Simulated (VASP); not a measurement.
Output of a VASP run:

File OSZICAR:
```
       N       E                     dE             d eps       ncg     rms          rms(c)
DAV:   1    -0.845545940609E+02   -0.84555E+02   -0.29691E-05  2448   0.183E-01    0.537E-03
DAV:   2    -0.845545956984E+02   -0.16374E-05   -0.29644E-05  2292   0.282E-02    0.372E-03
DAV:   3    -0.845545950519E+02    0.64649E-06   -0.12871E-06  1404   0.103E-02    0.224E-03
DAV:   4    -0.845545943308E+02    0.72114E-06   -0.66039E-07  1368   0.128E-02
   1 F= -.84554594E+02 E0= -.84554594E+02  d E =-.177483E-12
```

**OUTCAR**
```
------------------------ aborting loop because EDIFF is reached ----------------------------------------
  FORCE on cell =-STRESS in cart. coord.  units (eV):
  Direction    XX          YY          ZZ          XY          YZ          ZX
  --------------------------------------------------------------------------------------
  Total       -0.9624874     -6.1392045     -3.3732441      0.0000000      0.0000000      0.0000000
  in kB       -3.1109476    -19.8431106    -10.9029853      0.0000000      0.0000000      0.0000000
  external PRESSURE =     -11.2856812 kB  Pullay stress =       0.0000000 kB
  volume of cell :      495.69
      direct lattice vectors                 reciprocal lattice vectors
     3.319596567  0.000000000  0.000000000     0.301241425  0.000000000  0.000000000
     0.000000000  4.694619056  0.000000000     0.000000000  0.213009828  0.000000000
     0.000000000  0.000000000 31.807333859     0.000000000  0.000000000  0.031439290
 POSITION                                       TOTAL-FORCE (eV/Angst)
 -----------------------------------------------------------------------------------
      0.00000      0.00000      8.51305         0.000000      0.000000      0.023398
      1.65980      2.34731     10.02264         0.000000      0.000000      0.015542
      0.00000      0.00000     11.75881         0.000000      0.000000     -0.002988
      1.65980      2.34731     13.40760         0.000000      0.000000     -0.019625
      0.00000      0.00000     15.07433         0.000000      0.000000     -0.000129
      1.65980      2.34731     16.73301         0.000000      0.000000      0.000129
      0.00000      0.00000     18.39974         0.000000      0.000000      0.019625
      1.65980      2.34731     20.04852         0.000000      0.000000      0.002988
      0.00000      0.00000     21.78469         0.000000      0.000000     -0.015542
      1.65980      2.34731     23.29428         0.000000      0.000000     -0.023398
      1.65980      0.00000     10.04804         0.000000      0.000000      0.010670
      0.00000      2.34731      8.46633         0.000000      0.000000     -0.007286
      1.65980      0.00000     13.40887         0.000000      0.000000     -0.001059
      0.00000      2.34731     11.75432         0.000000      0.000000     -0.019203
      1.65980      0.00000     16.73575         0.000000      0.000000      0.006636
      0.00000      2.34731     15.07159         0.000000      0.000000     -0.006636
      1.65980      0.00000     20.05301         0.000000      0.000000      0.019203
      0.00000      2.34731     18.39846         0.000000      0.000000      0.001059
      1.65980      0.00000     23.34101         0.000000      0.000000      0.007286
      0.00000      2.34731     21.75929         0.000000      0.000000     -0.010670
 -----------------------------------------------------------------------------------
    total drift:                                0.000000      0.000000      0.000000
  FREE ENERGIE OF THE ION-ELECTRON SYSTEM (eV)
  ---------------------------------------------------
  free  energy   TOTEN  =       -84.5545943308 eV

  energy  without entropy=      -84.5545943308  energy(sigma->0) =      -84.55459433

 total charge

# of ion       s       p       d       tot
------------------------------------------
    1        0.043   5.982   0.000   6.026
    2        0.049   5.993   0.000   6.042
    3        0.046   5.989   0.000   6.035
    4        0.047   5.990   0.000   6.037
    5        0.047   5.990   0.000   6.037
    6        0.047   5.990   0.000   6.037
    7        0.047   5.990   0.000   6.037
    8        0.046   5.989   0.000   6.035
    9        0.049   5.993   0.000   6.042
   10        0.043   5.982   0.000   6.026
   11        1.742   4.382   0.000   6.124
   12        1.742   4.358   0.000   6.100
   13        1.742   4.379   0.000   6.121
   14        1.742   4.376   0.000   6.117
   15        1.742   4.379   0.000   6.120
   16        1.742   4.379   0.000   6.120
   17        1.742   4.376   0.000   6.117
   18        1.742   4.379   0.000   6.121
   19        1.742   4.358   0.000   6.100
   20        1.742   4.382   0.000   6.124
--------------------------------------------------
tot         17.882 103.635   0.000 121.517
```
(Selected blocks of OUTCAR.)

### POSCAR
```
NaF(110) slab
1
    3.3195965673     0.0000000000     0.0000000000
    0.0000000000     4.6946190562     0.0000000000
    0.0000000000     0.0000000000    31.8073338585
Na F
10 10
Direct
  0.0000000000   0.0000000000   0.2676442887
  0.5000000000   0.5000000000   0.3151048421
  0.0000000000   0.0000000000   0.3696887852
  0.5000000000   0.5000000000   0.4215253767
  0.0000000000   0.0000000000   0.4739260833
  0.5000000000   0.5000000000   0.5260739167
  0.0000000000   0.0000000000   0.5784746233
  0.5000000000   0.5000000000   0.6303112148
  0.0000000000   0.0000000000   0.6848951579
  0.5000000000   0.5000000000   0.7323557113
  0.5000000000   0.0000000000   0.3159033036
  0.0000000000   0.5000000000   0.2661753530
  0.5000000000   0.0000000000   0.4215654892
  0.0000000000   0.5000000000   0.3695476147
  0.5000000000   0.0000000000   0.5261600410
  0.0000000000   0.5000000000   0.4738399590
  0.5000000000   0.0000000000   0.6304523853
  0.0000000000   0.5000000000   0.5784345108
  0.5000000000   0.0000000000   0.7338246470
  0.0000000000   0.5000000000   0.6840966964
```

Q: Write an INCAR and KPOINTS that could have produced this output.

A: Several could match; the one computed here: the input of the run itself, PBE GGA, plane waves, VASP's PBE PAW potentials (set 64).

**INCAR**
```
SYSTEM = NaF(110) slab
PREC = Normal
ENCUT = 450
EDIFF = 1E-6
NELM = 100
ALGO = Normal
LREAL = Auto
LASPH = .TRUE.
ISMEAR = 0
SIGMA = 0.05
GGA = PE
LWAVE = .FALSE.
LCHARG = .FALSE.
NELMIN = 4
LDIPOL = .TRUE.
IDIPOL = 3
DIPOL = 0.5 0.5 0.5
LVHAR = .TRUE.
LORBIT = 11
```

### KPOINTS
```
Automatic mesh
0
Gamma
6 4 1
0 0 0
```

POTCAR, in this order: Na_pv F (PBE.64 set). Program: vasp_std. Read from the step before: WAVECAR.

At this cut-off the stress carries a Pulay error, which pulls relaxed volumes low.

The cell is a thin slab with vacuum, built from NaF (rock salt): (110) face.
